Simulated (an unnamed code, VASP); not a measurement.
# Pt (Pt(100) monolayer): VASP beside the unnamed code

Wanted: the spread between two codes on one cell, functional and k mesh. The cell is taken from a series of runs on this material, whose earlier steps may have relaxed, scaled, displaced or heated it; both programs get it as it stands.

Method: plane waves, with VASP 6.6.1 beside it; PBE, in the unnamed code.

### 1. The starting structure

The cell holds 1 atom: 1 Pt. Cell: a = 2.772 Å, b = 2.772 Å, c = 18.000 Å, α = 90.0°, β = 90.0°, γ = 90.0°. Vacuum lies along c.

Coordinates:

```cif
data_structure
_symmetry_space_group_name_H-M 'P 1'
_symmetry_Int_Tables_number 1
_cell_length_a 2.7719
_cell_length_b 2.7719
_cell_length_c 18.0000
_cell_angle_alpha 90.000
_cell_angle_beta 90.000
_cell_angle_gamma 90.000
_cell_volume 138.30
loop_
_atom_site_label
_atom_site_type_symbol
_atom_site_fract_x
_atom_site_fract_y
_atom_site_fract_z
_atom_site_occupancy
Pt1 Pt 0.50000 0.50000 0.50000 1
```

### 2. The unnamed code: single point, PBE, pair 1

The unnamed code runs on its default PAW (the set named soft_2) files.

With cell and atoms fixed, the geometry can't cause a difference; cores, projectors, grids and the points listed under the comparison can.

input.yaml

```yaml
crystal:
  lattice:
    - [2.7718585823, 0.0, 0.0]
    - [0.0, 2.7718585823, 0.0]
    - [0.0, 0.0, 18.0]
  atoms:
    - { symbol: Pt, position: [0.5, 0.5, 0.5] }
kpoints:
  mp_grid: { grid: [15, 15, 1] }
hamiltonian:
  xc: pbe
scf:
  occupations: { method: fermi_dirac, width: 0.1 }
  convergence: { dr2_threshold: 1.0e-09 }
efield:
  axis: 3
  dipole_correction: true
  ramp_position: 0.97
  ramp_width: 0.06
output:
  write_potential: true
  write_density: true
  volumetric_format: npy
  elf: true
```

Started as:

```bash
$ dft run input.yaml --threads 2 --pin off --max-ram 3072MiB --backend cpu --events-out ev --progress --plain --runs-dir out
```

Numbers of over 12 decimals in the logs are rounded to 6 here.

The log of the run:

```text
Engine: dft, aarch64-unknown-linux-gnu
Pseudopotentials: kind: paw
Pseudopotential: Pt, paw, valence charge 18, recommended cutoff 420 eV (normal), Pt.paw
Functional definition: PBE
  parameter kappa = 0.804
  parameter beta = 0.066725
  exchange = pbe_x(kappa = kappa, mu = beta*pi^2/3)
  correlation = pbe_c(beta = beta)
Crystal: 1 atoms, lattice volume = 138.298 Å³
Basis set: ecut = 420 eV, 2737 PW (Γ)
Bands: 13, of which v1, the nominal top of the filled ones, is band 9 counted from 1 (8 counted from 0)
Symmetry: 8 space group operations
k-points: 36 of 225
Non-local potential: Pt, projectors of the file, l = 0: 3, l = 1: 2, l = 2: 2, l = 3: 1
PAW form: soft (Blöchl's): semilocal exchange-correlation on the pseudo side does not see the compensation charge
PAW one-centre angular grid: Pt, 590 points (default); XC on 64 Gauss nodes
Initial density: superposition of atomic densities (neutral atoms: chi_scale 0, normalization atom), corrected by the library's trained network
Initial wavefunctions: pseudopotential atomic-orbital guess
Functional: x = pbe(κ = 0.804, μ = 0.219515), c = pbe(β = 0.066725)
SCF iter   1: F=—  HF=-12521.240205 eV  |F-HF|=—  |Δ(HF+E_count)|=         —  Δρ=3.49e-3  dr2=4.31e-3  ethr=1.77e-3  p=0.000 e·Å  D=7.02e-17 V/Å  ΔV_dip=-0.00 eV  dr2_dipole=3.58e-15  V_vac-E_F(+/−)=6.36/6.36 eV  ⟨swp⟩=5.7  Hψ=2672  notcnv=0
efield: sawtooth ramp at fractional position 0.9700 (set: `efield.ramp_position`, or a place that a band, a saddle search or an elastic batch's reference lends), width 0.0600; the density the first Hamiltonian is built on has a dipole p = 0.000 e·Å; the dipole correction subtracts the counter field D = 7.02e-17 V/Å, which shifts the + side's vacuum level by -0.00 eV against the − side's; the planar-averaged density in the ramp window peaks in size at 4.4e-6 e/Å³
preconditioner: auto → LDOS  [metal: Δε(μ)=0.027 eV  Ē_g=7.755 eV  σ=0.100 eV  W_gap=0.07  n_scr=10 (ndim 8)  ℏωp=10.0 eV  f_vac=0.761  D(μ)=3.04/eV (n_scr^D=10)  β→1.0]
SCF iter   2: F=—  HF=-12521.242871 eV  |F-HF|=—  |Δ(HF+E_count)|=   2.67e-3  Δρ=9.33e-4  dr2=8.52e-4  ethr=2.40e-5  p=0.000 e·Å  D=7.37e-8 V/Å  ΔV_dip=-0.00 eV  dr2_dipole=5.69e-14  V_vac-E_F(+/−)=6.37/6.37 eV  ⟨swp⟩=2.6  Hψ=1215  notcnv=0
SCF iter   3: F=—  HF=-12521.242767 eV  |F-HF|=—  |Δ(HF+E_count)|=   1.04e-4  Δρ=3.95e-4  dr2=1.40e-4  ethr=4.73e-6  p=-0.000 e·Å  D=-2.15e-7 V/Å  ΔV_dip=0.00 eV  dr2_dipole=6.54e-13  V_vac-E_F(+/−)=6.35/6.35 eV  ⟨swp⟩=2.4  Hψ=837  notcnv=0
SCF iter   4: F=—  HF=-12521.242743 eV  |F-HF|=—  |Δ(HF+E_count)|=   2.37e-5  Δρ=6.71e-5  dr2=5.78e-6  ethr=7.79e-7  p=0.000 e·Å  D=1.74e-8 V/Å  ΔV_dip=-0.00 eV  dr2_dipole=1.84e-14  V_vac-E_F(+/−)=6.36/6.36 eV  ⟨swp⟩=2.1  Hψ=674  notcnv=0
SCF iter   5: F=—  HF=-12521.242751 eV  |F-HF|=—  |Δ(HF+E_count)|=   7.86e-6  Δρ=2.63e-5  dr2=4.43e-7  ethr=3.21e-8  p=-0.000 e·Å  D=-7.63e-8 V/Å  ΔV_dip=0.00 eV  dr2_dipole=8.06e-14  V_vac-E_F(+/−)=6.36/6.36 eV  ⟨swp⟩=2.3  Hψ=706  notcnv=0
SCF iter   6: F=—  HF=-12521.242749 eV  |F-HF|=—  |Δ(HF+E_count)|=   2.04e-6  Δρ=2.99e-6  dr2=7.98e-9  ethr=2.46e-9  p=0.000 e·Å  D=8.32e-9 V/Å  ΔV_dip=-0.00 eV  dr2_dipole=4.81e-15  V_vac-E_F(+/−)=6.36/6.36 eV  ⟨swp⟩=2.3  Hψ=674  notcnv=0
SCF iter   7: F=-12521.242749 eV  HF=-12521.242749 eV  |F-HF|=7.08e-10  |Δ(HF+E_count)|=   5.75e-8  Δρ=3.74e-7  dr2=1.17e-10  ethr=5.56e-12  p=-0.000 e·Å  D=-3.30e-8 V/Å  ΔV_dip=0.00 eV  dr2_dipole=3.00e-14  V_vac-E_F(+/−)=6.36/6.36 eV  ⟨swp⟩=5.8  Hψ=1745  notcnv=0
SCF 1 converged in 7 iterations: F = -12521.242749 eV  dr2 = 1.17e-10
  greatest PAW one-centre occupation: 1.000 electrons in one spin orbital (limit 2), on the Pt atom at site 0 (counted from 0), in its partial waves of l = 0
WARN: The output density's exchange-correlation potential varies sharply where the density is thin. Do not read a vacuum level from v_tot or v_xc, or from such a field of the output density. On a cell that repeats whose density bears no net charge and no dipole along the vacuum's axis use v_es (v_loc + v_h of the components); under efield.dipole_correction with no amplitude use v_es + v_field, which holds any externa [...]
SCF converged after 7 iterations
Free energy (F): -12521.242749 eV
Harris-Foulkes:  -12521.242749 eV  (|F-HF|=7.08e-10)
Internal energy: -12521.143786 eV  (E = F + TS)
E sigma→0 (E₀):  -12521.193267 eV
Entropy (-TS):   -0.098963 eV (-98.963 meV/atom)
Fermi energy:    -3.176231 eV
Dipole field:    D = 0.000000 V/Å  (p = 0.000000 e·Å, saw-weighted, corrected)
Work function:   Φ+ = 6.3603 eV   Φ− = 6.3604 eV
Levels:          The Fermi level and band energies are counted from a zero that moves with the ramp; work functions are not
--- Per-component energies (eV) ---
  E_band       = -575.602694
  E_kinetic    = 632.806896
  E_local      = -11344.508733  (includes V_loc(G=0)·N_el)
  E_nonlocal   = 201.656928
  E_hartree    = 5260.804764
  E_xc         = -257.973545
  E_vxc        = -297.464036  (∫ρ·V_xc dr)
  E_paw        = -9454.569834  (= ΣΔE_a)
  E_vpaw       = -289.703994  (= ΣTr[D̂ρ^β])
  E_aug_tail   = 0.000197  (compensation charges beyond the density's cutoff)
  E_efield     = 0.000000  (sawtooth field / dipole correction)
  E_vefield    = 0.000000  (∫n·V_field dr)
  E_ewald      = 2440.639541
  E_smearing   = -0.098963  (= −TS)
  E_closure    = 0.000000  (closes the sum)
  Σ components = -12521.242749   (vs F -12521.242749, Δ=0.00e0)
--- Band table (eV; the first three rows and the last of 36) ---
  k-point 0: bands = [... 5 lower, -7.1079, -4.5095, -3.2007, -3.2007, -2.6831, -0.6270, 2.8720, 3.4925]
  k-point 1: bands = [... 5 lower, -7.0334, -4.4789, -3.3855, -3.1912, -2.7602, -0.4234, 2.9557, 3.5867]
  k-point 2: bands = [... 5 lower, -6.7714, -4.3905, -3.8140, -3.1645, -2.9715, 0.0750, 3.2066, 3.8663]
  k-point 35: bands = [... 5 lower, -5.0230, -5.0091, -3.3077, -1.6124, 2.9509, 3.7536, 6.5213, 8.4228]
```

It took 12 s on 2 threads of Arm Neoverse N1, shared host.

### 3. VASP: single point, PBE, pair 1

The same cell, functional, mesh and smearing now go to VASP, with its own data sets.

Lines of VASP's logs that name or quote its potential files are left out.

INCAR

```
SYSTEM = Pt
PREC = Accurate
ENCUT = 400
EDIFF = 1E-06
NELM = 120
ISMEAR = -1
SIGMA = 0.1
LREAL = .FALSE.
ALGO = Normal
GGA = PE
NBANDS = 11
LASPH = .TRUE.
LORBIT = 11
LWAVE = .FALSE.
LCHARG = .FALSE.
ISIF = 2
LDIPOL = .TRUE.
IDIPOL = 3
DIPOL = 0.5 0.5 0.5
LVHAR = .TRUE.
GGA_COMPAT = .FALSE.
NELMDL = -8
KPAR = 2
```

POSCAR

```
Pt
1.0
    2.7718585823      0.0000000000      0.0000000000
    0.0000000000      2.7718585823      0.0000000000
    0.0000000000      0.0000000000     18.0000000000
Pt
1
Direct
    0.5000000000      0.5000000000      0.5000000000
```

KPOINTS

```
Automatic mesh
0
Gamma
15 15 1
0 0 0
```

Potentials, in the order of the species: Pt (PBE family, release 64).

Started as:

```bash
$ mpirun -np 2 vasp_std
```

The log of the run:

```text
[banner, memory and clock lines left out]
running    2 mpi-ranks, on    1 nodes
 distrk:  each k-point on    1 cores,    2 groups
 distr:  one band on    1 cores,    1 groups

 POSCAR found type information on POSCAR Pt
 POSCAR found :  1 types and       1 ions
 LDA part: xc-table for (Slater+PW92), standard interpolation
 POSCAR, INCAR and KPOINTS ok, starting setup
 FFT: planning ... GRIDC
 FFT: planning ... GRID_SOFT
 FFT: planning ... GRID
 WAVECAR not read
 entering main loop
       N       E                     dE             d eps       ncg     rms          rms(c)
DAV:   1     0.531835628603E+02    0.53184E+02   -0.29261E+03   800   0.529E+02
DAV:   2    -0.173795839739E+01   -0.54922E+02   -0.48325E+02  1255   0.101E+02
DAV:   3    -0.459735405984E+01   -0.28594E+01   -0.27690E+01   917   0.281E+01
DAV:   4    -0.461864723110E+01   -0.21293E-01   -0.20976E-01   908   0.287E+00
DAV:   5    -0.461902975882E+01   -0.38253E-03   -0.38251E-03   902   0.424E-01
DAV:   6    -0.461904149103E+01   -0.11732E-04   -0.11733E-04   969   0.679E-02
DAV:   7    -0.461904187045E+01   -0.37942E-06   -0.37938E-06   860   0.112E-02
DAV:   8    -0.461904188335E+01   -0.12906E-07   -0.12647E-07   587   0.201E-03    0.444E+00
DAV:   9    -0.433207519447E+01    0.28697E+00   -0.13366E+00   804   0.701E+00    0.261E+00
DAV:  10    -0.432659901555E+01    0.54762E-02   -0.13666E-02   834   0.668E-01    0.158E+00
DAV:  11    -0.432595019737E+01    0.64882E-03   -0.17928E-03   813   0.307E-01    0.856E-02
DAV:  12    -0.432594370114E+01    0.64962E-05   -0.17909E-04   850   0.741E-02    0.190E-02
DAV:  13    -0.432598520030E+01   -0.41499E-04   -0.86153E-06   816   0.170E-02    0.805E-03
DAV:  14    -0.432601750368E+01   -0.32303E-04   -0.38566E-06   842   0.116E-02    0.136E-03
DAV:  15    -0.432602514016E+01   -0.76365E-05   -0.24200E-07   874   0.213E-03    0.683E-04
DAV:  16    -0.432603870619E+01   -0.13566E-04   -0.12641E-06   818   0.387E-03    0.345E-04
DAV:  17    -0.432604212792E+01   -0.34217E-05   -0.31231E-07   857   0.168E-03    0.238E-04
DAV:  18    -0.432604237240E+01   -0.24448E-06   -0.10420E-07   821   0.101E-03
   1 F= -.43260424E+01 E0= -.42760320E+01  d E =-.100021E+00
```

Parts of OUTCAR (step 3):

```text
ion  position               nearest neighbor table
   1  0.500  0.500  0.500-

  LATTYP: Found a simple tetragonal cell.
 ALAT       =     2.7718585823
 C/A-ratio  =     6.4938377863

 Subroutine GETGRP returns: Found 16 space group operations
 (whereof 16 operations were pure point group operations)

The static configuration has the point symmetry D_4h.

 Found     36 irreducible k-points:

   k-points           NKPTS =     36   k-points in BZ     NKDIM =     36   number of bands    NBANDS=     11

   dimension x,y,z NGX =    18 NGY =   18 NGZ =  120
   dimension x,y,z NGXF=    36 NGYF=   36 NGZF=  240

   ENCUT  =  400.0 eV  29.40 Ry    5.42 a.u.   4.52  4.52 29.35*2*pi/ulx,y,z

   NELECT =      10.0000    total number of electrons

 k-points in reciprocal lattice and weights: Automatic mesh
   0.00000000  0.00000000  0.00000000       0.004
   0.06666667  0.00000000  0.00000000       0.018
   0.13333333  0.00000000  0.00000000       0.018
   0.20000000  0.00000000  0.00000000       0.018
   0.26666667  0.00000000  0.00000000       0.018
   0.33333333  0.00000000  0.00000000       0.018
   0.40000000  0.00000000  0.00000000       0.018
   0.46666667  0.00000000  0.00000000       0.018
   0.06666667  0.06666667  0.00000000       0.018
[...]
0.46666667  0.40000000  0.00000000       0.036
   0.46666667  0.46666667  0.00000000       0.018

 dipolmoment           0.000000      0.000000      0.000000 electrons x Angstroem

 average (electrostatic) potential at core
       1 -77.2943

 E-fermi :  -4.5101

 k-point     1 :       0.0000    0.0000    0.0000
  band No.  band energies     occupation
      1      -9.7211      2.00000
      2      -8.4443      2.00000
      3      -5.8273      2.00000
      4      -4.5312      1.10476
      5      -4.5312      1.10476
      6      -4.0352      0.01717
      7      -1.9458      0.00000
      8       1.5600      0.00000
      9       2.1719      0.00000
     10       2.4431      0.00000
    ...

 k-point     2 :       0.0667    0.0000    0.0000
  band No.  band energies     occupation
      1      -9.6013      2.00000
      2      -8.3700      2.00000
      3      -5.7969      1.99999
      4      -4.7151      1.77185
      5      -4.5218      1.05832
      6      -4.1119      0.03661
      7      -1.7428      0.00000
      8       1.6435      0.00000
      9       2.2662      0.00000
     10       2.5269      0.00000
    ...

 k-point     3 :       0.1333    0.0000    0.0000
  band No.  band energies     occupation
      1      -9.2906      2.00000
      2      -8.1085      2.00000
      3      -5.7087      1.99999
      4      -5.1420      1.99640
      5      -4.4952      0.92552
      6      -4.3222      0.26483
      7      -1.2452      0.00000
      8       1.8939      0.00000
      9       2.5461      0.00000
     10       2.7783      0.00000
    ...

  Total       -4.1901800     -4.1901800     -0.0133183      0.0000000      0.0000000      0.0000000
  in kB      -48.5432239    -48.5432239     -0.1542929      0.0000000      0.0000000      0.0000000
  external PRESSURE =     -32.4135802 kB  Pullay stress =       0.0000000 kB

  energy-cutoff  :      400.00
  volume of cell :      138.30
      direct lattice vectors                 reciprocal lattice vectors
     2.771858582  0.000000000  0.000000000     0.360768766  0.000000000  0.000000000
     0.000000000  2.771858582  0.000000000     0.000000000  0.360768766  0.000000000
     0.000000000  0.000000000 18.000000000     0.000000000  0.000000000  0.055555556

 POSITION                                       TOTAL-FORCE (eV/Angst)
 -----------------------------------------------------------------------------------
      1.38593      1.38593      9.00000         0.000000      0.000000      0.000000
 -----------------------------------------------------------------------------------
    total drift:                                0.000000     -0.000000     -0.000000

  FREE ENERGIE OF THE ION-ELECTRON SYSTEM (eV)
  ---------------------------------------------------
  free  energy   TOTEN  =        -4.3260423724 eV

  energy  without entropy=       -4.2260217059  energy(sigma->0) =       -4.27603204

 vacuum level on the upper side and lower side of the slab         1.856         1.856

 total charge
# of ion       s       p       d       tot
------------------------------------------
    1        0.637   0.202   7.956   8.794

[... 3 further parts left out ...]
```

### 4. Comparison

Known differences besides the potentials themselves: the data sets hold 18 valence electrons in the unnamed code (on its default PAW (the set named soft_2) files) and 10 in VASP; the cutoff is 420 eV in the unnamed code and 400 eV in VASP. Total energies have different zeros and are not compared.

Compared:

| quantity | unnamed code | VASP | difference |
| --- | --- | --- | --- |
| work function, lower of the two faces (eV) | 6.36 | 6.37 | -0.01 |
| work function, higher of the two faces (eV) | 6.36 | 6.37 | -0.01 |

Where the cell holds vacuum, a pressure given here is an average over it and none of the material.

### 5. VASP: single point, PBE, pair 2

A single point takes one fixed geometry, so differences don't come from the geometry; what else differs is listed under the comparison. This pair takes another cell of the material, with 2 atoms against 1 for the pair before.

Changes to INCAR since step 3:

```diff
@@ -10,3 +10,3 @@
 GGA = PE
-NBANDS = 11
+NBANDS = 16
 LASPH = .TRUE.
```

POSCAR

```
Pt
1.0
    2.7718585823      0.0000000000      0.0000000000
    0.0000000000      2.7718585823      0.0000000000
    0.0000000000      0.0000000000     19.9600000000
Pt
2
Direct
    0.5000000000      0.5000000000      0.4509018036
    0.0000000000      0.0000000000      0.5490981964
```

KPOINTS is that of step 3.

Started as:

```bash
$ mpirun -np 2 vasp_std
```

The log of the run:

```text
[banner, memory and clock lines left out]
running    2 mpi-ranks, on    1 nodes
[...]
LDA part: xc-table for (Slater+PW92), standard interpolation
 POSCAR, INCAR and KPOINTS ok, starting setup
[...]
entering main loop
       N       E                     dE             d eps       ncg     rms          rms(c)
DAV:   1     0.112700401236E+03    0.11270E+03   -0.66050E+03  1160   0.785E+02
DAV:   2    -0.614667794831E+01   -0.11885E+03   -0.10968E+03  1584   0.169E+02
DAV:   3    -0.111126103942E+02   -0.49659E+01   -0.48337E+01  1288   0.405E+01
DAV:   4    -0.111806603166E+02   -0.68050E-01   -0.67862E-01  1608   0.487E+00
[...]
DAV:  19    -0.105083224141E+02   -0.17494E-05   -0.64511E-08  1024   0.975E-04    0.246E-04
DAV:  20    -0.105083234944E+02   -0.10803E-05   -0.61442E-08   968   0.645E-04    0.142E-04
DAV:  21    -0.105083237307E+02   -0.23630E-06   -0.11105E-08   992   0.365E-04
   1 F= -.10508324E+02 E0= -.10449574E+02  d E =-.117500E+00
```

Hardware: 2 MPI ranks of AMD EPYC 7R43 (Zen 3), shared host.

From OUTCAR (step 5):

```text
  Total       -3.3801703     -3.3801703     -0.4817772      0.0000000     -0.0000000      0.0000000
  in kB      -35.3139658    -35.3139658     -5.0333156      0.0000000     -0.0000000      0.0000000
  external PRESSURE =     -25.2204157 kB  Pullay stress =       0.0000000 kB

 POSITION                                       TOTAL-FORCE (eV/Angst)
 -----------------------------------------------------------------------------------
      1.38593      1.38593      9.00000         0.000000      0.000000      0.232016
      0.00000      0.00000     10.96000         0.000000      0.000000     -0.232016
 -----------------------------------------------------------------------------------
    total drift:                                0.000000      0.000000      0.000000

  FREE ENERGIE OF THE ION-ELECTRON SYSTEM (eV)
  ---------------------------------------------------
  free  energy   TOTEN  =       -10.5083237307 eV

  energy  without entropy=      -10.3908238583  energy(sigma->0) =      -10.44957379

[... 3 further parts left out ...]
[key lines of the parts left out:]
E-fermi :  -2.4743
```

### 6. The unnamed code: single point, PBE, pair 2

The same cell, functional, mesh and smearing now go to the unnamed code, which takes its cutoff from its data sets.

The cell is taken from a series of runs on this material, whose earlier steps may have relaxed, scaled, displaced or heated it; both programs get it as it stands.

input.yaml, the sections that differ from step 2:

```yaml
crystal:
  lattice:
    - [2.7718585823, 0.0, 0.0]
    - [0.0, 2.7718585823, 0.0]
    - [0.0, 0.0, 19.96]
  atoms:
    - { symbol: Pt, position: [0.5, 0.5, 0.4509018036] }
    - { symbol: Pt, position: [0.0, 0.0, 0.5490981964] }
output:
  write_potential: true
  write_density: true
  volumetric_format: npy
# kpoints, hamiltonian, scf, efield: as in step 2
```

Started as:

```bash
$ dft run input.yaml --threads 2 --pin off --max-ram 3072MiB --backend cpu --events-out ev --progress --plain --runs-dir out
```

The log of the run:

```text
[...]
Crystal: 2 atoms, lattice volume = 153.357 Å³
Basis set: ecut = 420 eV, 3055 PW (Γ)
Bands: 22, of which v1, the nominal top of the filled ones, is band 18 counted from 1 (17 counted from 0)
Symmetry: 8 space group operations
k-points: 36 of 225
[...]
k-point 0: bands = [... 14 lower, -1.8924, -1.1562, -0.6484, 0.0054, 0.0054, 0.1831, 1.9497, 5.4868]
  k-point 1: bands = [... 14 lower, -1.8857, -0.9555, -0.7764, -0.2827, 0.0599, 0.1126, 2.2995, 5.5696]
  k-point 2: bands = [... 14 lower, -1.8829, -1.0652, -0.7954, -0.5459, -0.0689, 0.1420, 3.0246, 5.8166]
  k-point 35: bands = [... 14 lower, -0.5724, -0.5641, 0.8242, 0.9487, 4.1594, 4.8507, 7.7541, 8.8342]
[key lines of the parts left out:]
SCF converged after 8 iterations
Free energy (F): -25044.333577 eV
Fermi energy:    -0.080020 eV
Dipole field:    D = 0.000001 V/Å  (p = 0.000001 e·Å, saw-weighted, corrected)
Work function:   Φ+ = 5.7639 eV   Φ− = 5.7639 eV
```

It took 13 s on 2 threads of Arm Neoverse N1, shared host.

### 7. Differences

What differs besides the data sets and the points named for the pairs above, as far as they apply: the data sets hold 36 valence electrons in the unnamed code (on its default PAW (the set named soft_2) files) and 20 in VASP. Total energies have different zeros and are not compared.

Compared:

| quantity | unnamed code | VASP | difference |
| --- | --- | --- | --- |
| work function, lower of the two faces (eV) | 5.76 | 5.77 | 0.00 |
| work function, higher of the two faces (eV) | 5.76 | 5.77 | 0.00 |

Where the cell holds vacuum, a pressure given here is an average over it and none of the material.

[end of part 1 of 2]

[Lines on the potential files, build, host, timing and source positions are cut from VASP's logs without a mark.]

[Logs are printed without paths, hosts, clocks, repeated set-up lines and the standing remarks that a program may print on its own settings, such as how far it seeks lower states.]

[Hosts, paths, dates, database ids (printed as entryN), source tags and the programs' standing remarks are cut or masked in the printed files.]

[VASP runs that did not converge can be left out without a line of their own.]
